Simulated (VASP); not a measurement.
```
La
1.0
    3.79631     0.00000     0.00000
   -1.89816     3.28770     0.00000
    0.00000     0.00000    12.04126
La
4
Direct
  0.98500   0.00435   0.99902
  0.00765   0.99181   0.50052
  0.33734   0.64900   0.24940
  0.67001   0.35484   0.75105
```

These are PBE GGA, VASP's PBE PAW potentials (set 64) (plane waves; VASP) values and carry that method's errors. Numerical set-up: 300 eV cut-off, 7×7×2 Γ-centred mesh, Fermi-Dirac smearing of 0.10 eV, potentials La.

At this cut-off the stress carries a Pulay error, which pulls relaxed volumes low.

Q: Give the force on each atom (eV/Å).

A: 
| atom | Fx | Fy | Fz |
|---|---|---|---|
| La1 | 0.034 | -0.008 | 0.030 |
| La2 | -0.023 | 0.014 | -0.018 |
| La3 | -0.027 | 0.035 | 0.019 |
| La4 | 0.016 | -0.042 | -0.032 |

Q: Give the stress tensor in GPa (positive for a compressed cell).

A: 
```
-0.91   0.08   0.00
 0.08  -0.63   0.00
 0.00   0.00   0.25
```
The pressure is its mean diagonal, -0.43 GPa.

The structure comes from a computed database's La entry; how it stands against other phases isn't given here. The cell was not relaxed at this level, atoms are displaced from their ideal sites.
